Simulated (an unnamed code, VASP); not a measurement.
# InGaSbAs in two plane-wave programs

Wanted: the spread between two codes on one cell, functional and k mesh. The cell is generated by rule, not measured, and may not be a known phase. The cell is taken from a series of runs on this material, whose earlier steps may have relaxed, scaled, displaced or heated it; both programs get it as it stands.

Program: the unnamed code. Level of theory: plane waves, with VASP 6.6.1 beside it; LDA. Results are calculated unless marked as measured.

The structure was built from a prototype and need not be the compound's stable phase.

## (1) The starting structure

It takes space group Pmm2 (No. 25, orthorhombic). The conventional cell has a = 4.240 Å, b = 4.279 Å, c = 6.063 Å, α = 90.00°, β = 90.00°, γ = 90.00°. In has 2 As at 2.62 Å and 2 Sb at 2.75 Å nearest. As has 2 Ga at 2.50 Å and 2 In at 2.62 Å nearest. Nearest to Ga lie 2 As at 2.50 Å and 2 Sb at 2.61 Å. Nearest to Sb lie 2 Ga at 2.61 Å and 2 In at 2.75 Å. Farther neighbours are not listed.

## (2) the unnamed code: relaxation of cell and atoms, LDA, pair 1

The unnamed code runs on its PAW soft_1 files.

The relaxed volume is the usual yardstick between codes: in a stiff, nearly cubic crystal its relative difference is about their pressure difference at one cell divided by the bulk modulus.

Contents of input.yaml:

```yaml
crystal:
  lattice:
    - [4.2787161239, 0.0, 0.0]
    - [0.0, 4.2398078202, 0.0]
    - [0.0, 0.0, 6.0627367948]
  atoms:
    - { symbol: In, position: [0.0, 0.0, 0.0182935664] }
    - { symbol: As, position: [0.5, 0.0, 0.2671073346] }
    - { symbol: Ga, position: [0.5, 0.5, 0.4843399653] }
    - { symbol: Sb, position: [0.0, 0.5, 0.7302591337] }
kpoints:
  mp_grid: { grid: [8, 8, 5] }
hamiltonian:
  xc: lda
  pseudopotentials: { kind: paw, paw: { folder: soft_1 }, xc_functional: pbe }
scf:
  occupations: { method: gaussian, width: 0.02 }
output:
  forces: true
  stress: true
  eigenvalues: true
relax:
  adjacent_minimum: "off"
  f_tol: 0.001
  max_steps: 60
  cell: { stress_tol: 0.01 }
```

Started as:

```sh
$ dft run input.yaml --threads 8 --pin off --max-ram 20480MiB --backend cpu --events-out ev --progress --plain --runs-dir out
```

Numbers of over 12 decimals in the logs are rounded to 6 here.

The log of the run:

```text
Engine: dft, aarch64-unknown-linux-gnu
Pseudopotentials: kind: paw
Pseudopotential: In, paw, valence charge 13, recommended cutoff 420 eV (normal), soft_1/In.paw
Pseudopotential: As, paw, valence charge 15, recommended cutoff 420 eV (normal), soft_1/As.paw
Pseudopotential: Ga, paw, valence charge 13, recommended cutoff 420 eV (normal), soft_1/Ga.paw
Pseudopotential: Sb, paw, valence charge 15, recommended cutoff 420 eV (normal), soft_1/Sb.paw
Functional definition: SPW92
  exchange = slater_x
  correlation = pw_c
Crystal: 4 atoms, lattice volume = 109.984 Å³
Basis set: ecut = 420 eV, 2161 PW (Γ)
Bands: 34, of which v1, the nominal top of the filled ones, is band 28 counted from 1 (27 counted from 0)
Symmetry: 4 space group operations
Space group: Pmm2 (ITA 25), of the structure as read, at distance tolerance 4.8e-5 Å
k-points: 75 of 320 (time reversal used)
Non-local potential: In, projectors of the file, l = 0: 2, l = 1: 2, l = 2: 2, l = 3: 1
Non-local potential: As, projectors of the file, l = 0: 2, l = 1: 2, l = 2: 3, l = 3: 1
Non-local potential: Ga, projectors of the file, l = 0: 2, l = 1: 2, l = 2: 3, l = 3: 1
Non-local potential: Sb, projectors of the file, l = 0: 2, l = 1: 2, l = 2: 2, l = 3: 1
PAW form: soft (Blöchl's): semilocal exchange-correlation on the pseudo side does not see the compensation charge
PAW frozen core: In, regenerated for the run's functional, and the local potential with it (the file was generated under x = pbe(κ = 0.804, μ = 0.219515), c = pbe(β = 0.066725))
PAW frozen core: As, regenerated for the run's functional, and the local potential with it (the file was generated under x = pbe(κ = 0.804, μ = 0.219515), c = pbe(β = 0.066725))
PAW frozen core: Ga, regenerated for the run's functional, and the local potential with it (the file was generated under x = pbe(κ = 0.804, μ = 0.219515), c = pbe(β = 0.066725))
PAW frozen core: Sb, regenerated for the run's functional, and the local potential with it (the file was generated under x = pbe(κ = 0.804, μ = 0.219515), c = pbe(β = 0.066725))
PAW one-centre angular grid: In, 590 points (default); XC on 64 Gauss nodes
PAW one-centre angular grid: As, 590 points (default); XC on 64 Gauss nodes
PAW one-centre angular grid: Ga, 590 points (default); XC on 64 Gauss nodes
PAW one-centre angular grid: Sb, 590 points (default); XC on 64 Gauss nodes
Initial density: superposition of atomic densities (chi_scale 0.1, normalization cell, long waves kept (reshape's long-wave potential 0.01 eV rms))
Initial wavefunctions: pseudopotential atomic-orbital guess
Functional: x = slater, c = lda
SCF iter   1: F=—  HF=-20274.570124 eV  |F-HF|=—  |Δ(HF+E_count)|=         —  Δρ=3.02e-2  dr2=8.15e-1  ethr=3.10e-3  ⟨swp⟩=6.9  Hψ=11786  notcnv=0
preconditioner: auto → Resta (q_TF=auto, 2.438 Å⁻¹)  ε∞=3.3  [insulator: Δε(μ)=0.053 eV  Ē_g=14.072 eV  σ=0.020 eV  W_gap=0.94  n_scr=28 (ndim 8)  ℏωp=21.2 eV  f_vac=0.006  D(μ)=0.08/eV (n_scr^D=0)  ε∞_Penn≈3.3]
SCF iter   2: F=—  HF=-20274.403639 eV  |F-HF|=—  |Δ(HF+E_count)|=   1.66e-1  Δρ=1.72e-2  dr2=2.82e-1  ethr=1.45e-3  ⟨swp⟩=2.0  Hψ=3477  notcnv=0  defer=122
SCF iter   3: F=—  HF=-20274.323942 eV  |F-HF|=—  |Δ(HF+E_count)|=   7.97e-2  Δρ=1.73e-3  dr2=4.31e-3  ethr=5.03e-4  ⟨swp⟩=2.3  Hψ=3321  notcnv=0  defer=122
SCF iter   4: F=—  HF=-20274.323532 eV  |F-HF|=—  |Δ(HF+E_count)|=   4.10e-4  Δρ=8.88e-4  dr2=1.19e-3  ethr=7.69e-6  ⟨swp⟩=2.0  Hψ=4857  notcnv=0  defer=122
SCF iter   5: F=—  HF=-20274.323563 eV  |F-HF|=—  |Δ(HF+E_count)|=   3.08e-5  Δρ=3.61e-4  dr2=2.13e-4  ethr=2.13e-6  ⟨swp⟩=2.0  Hψ=4822  notcnv=0  defer=122
SCF iter   6: F=—  HF=-20274.323581 eV  |F-HF|=—  |Δ(HF+E_count)|=   1.79e-5  Δρ=8.75e-5  dr2=1.33e-5  ethr=3.81e-7  ⟨swp⟩=2.0  Hψ=3423  notcnv=0  defer=122
SCF iter   7: F=—  HF=-20274.323585 eV  |F-HF|=—  |Δ(HF+E_count)|=   4.12e-6  Δρ=2.32e-5  dr2=4.76e-7  ethr=2.37e-8  ⟨swp⟩=2.0  Hψ=3709  notcnv=0  defer=122
SCF iter   8: F=—  HF=-20274.323586 eV  |F-HF|=—  |Δ(HF+E_count)|=   6.09e-7  Δρ=1.85e-5  dr2=2.42e-7  ethr=1.79e-10  ⟨swp⟩=11.1  Hψ=13332  notcnv=0
SCF iter   9: F=-20274.323586 eV  HF=-20274.323586 eV  |F-HF|=6.99e-9  |Δ(HF+E_count)|=   1.72e-7  Δρ=2.91e-6  dr2=1.01e-8  ethr=1.79e-10  ⟨swp⟩=3.4  Hψ=10270  notcnv=0
SCF 1 converged in 9 iterations: F = -20274.323586 eV  dr2 = 1.01e-8
  greatest PAW one-centre occupation: 0.999 electrons in one spin orbital (limit 2), on the As atom at site 1 (counted from 0), in its partial waves of l = 2
relax step   1: F+E_penalty+E_count = -20274.32358560 eV  Δ(F+E_penalty+E_count) = +0.000e0 eV  max|allowed force component| = 2.100e-4 eV/Å  Δτ_max = 0.0000 Å  P = -0.000 GPa  Ω = 109.984 Å³  (9 SCF iters, dr2 threshold 1.00e-7 eV, accepted)
Initial density: handed on by an earlier stage of this run
Initial wavefunctions: pseudopotential atomic-orbital guess (no wavefunctions were taken with the density)
iter 1 solved again at ethr=2.44e-7 eV; its pass at ethr=3.10e-3 eV (dr2=1.37e-4 eV) is discarded
SCF iter   1: F=—  HF=-20274.323587 eV  |F-HF|=—  |Δ(HF+E_count)|=         —  Δρ=3.15e-6  dr2=1.12e-8  ethr=2.44e-7  ⟨swp⟩=3.1  Hψ=18010  notcnv=0
eigensolver tolerance schedule: the retry pair's looser diagonalisation over-reported the residual by 12215.19 of it (diagonalisation noise at 25.04 of the residual, at the tolerance the schedule requests for it); recorded, not acted on — ethr = c·dr2/N_el stays at c = 1.0e-1
preconditioner: auto → Resta (q_TF=auto, 2.438 Å⁻¹)  ε∞=3.3  [insulator: Δε(μ)=0.051 eV  Ē_g=13.948 eV  σ=0.020 eV  W_gap=0.93  n_scr=28 (ndim 8)  ℏωp=21.2 eV  f_vac=0.074  D(μ)=0.10/eV (n_scr^D=0)  ε∞_Penn≈3.3]
SCF iter   2: F=—  HF=-20274.323586 eV  |F-HF|=—  |Δ(HF+E_count)|=   1.19e-6  Δρ=2.11e-6  dr2=4.19e-9  ethr=2.00e-11  ⟨swp⟩=3.4  Hψ=6439  notcnv=0
SCF iter   3: F=—  HF=-20274.323586 eV  |F-HF|=—  |Δ(HF+E_count)|=  4.37e-10  Δρ=9.94e-7  dr2=1.25e-9  ethr=7.48e-12  ⟨swp⟩=2.5  Hψ=4010  notcnv=0
SCF iter   4: F=—  HF=-20274.323586 eV  |F-HF|=—  |Δ(HF+E_count)|=  9.97e-10  Δρ=4.34e-7  dr2=2.88e-10  ethr=2.23e-12  ⟨swp⟩=2.0  Hψ=3700  notcnv=0
SCF iter   5: F=—  HF=-20274.323586 eV  |F-HF|=—  |Δ(HF+E_count)|=  2.15e-10  Δρ=1.28e-7  dr2=2.73e-11  ethr=1.00e-12  ⟨swp⟩=1.9  Hψ=2652  notcnv=0
SCF iter   6: F=—  HF=-20274.323586 eV  |F-HF|=—  |Δ(HF+E_count)|=  1.09e-11  Δρ=3.66e-8  dr2=1.73e-12  ethr=1.00e-12  ⟨swp⟩=1.0  Hψ=2550  notcnv=0
SCF iter   7: F=-20274.323586 eV  HF=-20274.323586 eV  |F-HF|=7.28e-12  |Δ(HF+E_count)|=  7.28e-12  Δρ=1.12e-8  dr2=1.51e-13  ethr=1.00e-12  ⟨swp⟩=5.1  Hψ=10270  notcnv=0
SCF 2 converged in 7 iterations: F = -20274.323586 eV  dr2 = 1.51e-13
relax step   2: F+E_penalty+E_count = -20274.32358561 eV  Δ(F+E_penalty+E_count) = -7.672e-9 eV  max|allowed force component| = 2.010e-4 eV/Å  Δτ_max = 0.0000 Å  P = -0.000 GPa  Ω = 109.984 Å³  stress off target by 1.49e-3 GPa  SCF on the basis re-selected at this cell (its energy is not comparable with the rows above)  (7 SCF iters)
basis re-selected at this cell: Δ(F+E_penalty+E_count) = -7.672e-9 eV, ΔP = -0.000 GPa vs the last step (what re-selecting the basis moved, of the pressure what is left beyond the Pulay correction that the steps carried, after the strain that the cell walked since its last selection, with what the two solves' SCF thresholds leave and, on support functions, any second-order correction that the steps lacked; it is no m [...]
SCF converged after 7 iterations
Free energy (F): -20274.323586 eV
Harris-Foulkes:  -20274.323586 eV  (|F-HF|=7.28e-12)
Internal energy: -20274.323566 eV  (E = F + TS)
E sigma→0 (E₀):  -20274.323576 eV
Entropy (-TS):   -0.000020 eV (-0.005 meV/atom)
Fermi energy:    7.924585 eV
--- Per-component energies (eV) ---
  E_band       = -581.147658
  E_kinetic    = 596.375463
  E_local      = -6843.747090  (includes V_loc(G=0)·N_el)
  E_nonlocal   = 243.779701
  E_hartree    = 3451.962045
  E_xc         = -373.907323
  E_vxc        = -312.350695  (∫ρ·V_xc dr)
  E_paw        = -12313.764041  (= ΣΔE_a)
  E_vpaw       = -1169.129123  (= ΣTr[D̂ρ^β])
  E_aug_tail   = -0.000013  (compensation charges beyond the density's cutoff)
  E_ewald      = -5039.669364
  E_core_change = 4.647056  (= ΣΔE_core)
  E_smearing   = -0.000020  (= −TS)
  E_closure    = -0.000000  (closes the sum)
  Σ components = -20274.323586   (vs F -20274.323586, Δ=0.00e0)
--- Forces (eV/Å), atoms counted from 1 ---
  atom   1  In    -0.00000000     0.00000000     0.00019915
  atom   2  As    -0.00000000    -0.00000000    -0.00012515
  atom   3  Ga    -0.00000000    -0.00000000    -0.00005777
  atom   4  Sb     0.00000000     0.00000000    -0.00002352
  max |Σ_I F_I| component: 7.29e-6 eV/Å
--- Stress (GPa, compression-positive) ---
        0.001492       0.000000       0.000000
        0.000000      -0.001119      -0.000000
        0.000000      -0.000000      -0.000826
  P = ⅓ Tr σ = -0.0002 GPa (-0.002 kbar)
--- Band table (eV; the first three rows and the last of 75) ---
  k-point 0: bands = [... 24 lower, 5.1296, 7.2951, 7.6807, 7.7301, 7.9481, 8.9771, 9.3658, 11.0287, ... 2 higher]
  k-point 1: bands = [... 24 lower, 5.2758, 5.9728, 7.3072, 7.5529, 8.6305, 9.0846, 9.8221, 10.7618, ... 2 higher]
  k-point 2: bands = [... 24 lower, 5.4572, 5.6623, 6.5828, 6.9559, 8.9560, 9.3990, 10.2292, 10.9407, ... 2 higher]
  k-point 74: bands = [... 24 lower, 4.4752, 4.5753, 4.6296, 4.6983, 11.0679, 11.1351, 11.1529, 11.2697, ... 2 higher]
--- Relaxed structure (1 steps of the walk, 1 accepted, 1 SCFs on fresh bases) ---
  F+E_penalty+E_count = -20274.32358561 eV   max|allowed force component| = 2.010e-4 eV/Å   (the final SCF, on the basis selected at the relaxed cell)
  cell:  # Å, volume = 109.9837 Å³
    - [4.2787161239, 0.0, 0.0]
    - [0.0, 4.2398078202, 0.0]
    - [0.0, 0.0, 6.0627367948]
  atoms:
    - { symbol: In, position: [0.0, 0.0, 0.018294] }
    - { symbol: As, position: [0.500000, 0.0, 0.267107] }
    - { symbol: Ga, position: [0.500000, 0.5, 0.484340] }
    - { symbol: Sb, position: [0.0, 0.5, 0.730259] }
```

Wall time 8 s (8 threads of Arm Neoverse V2, shared host); peak memory 0.66 GiB.

(Part 1 of 2 ends here.)

[Lines on the potential files, build, host, timing and source positions are cut from VASP's logs without a mark.]

[Logs are printed without paths, hosts, clocks, repeated set-up lines and the standing remarks that a program may print on its own settings, such as how far it seeks lower states.]

[Hosts, paths, dates, database ids (printed as entryN), source tags and the programs' standing remarks are cut or masked in the printed files.]

[VASP runs that did not converge can be left out without a line of their own.]
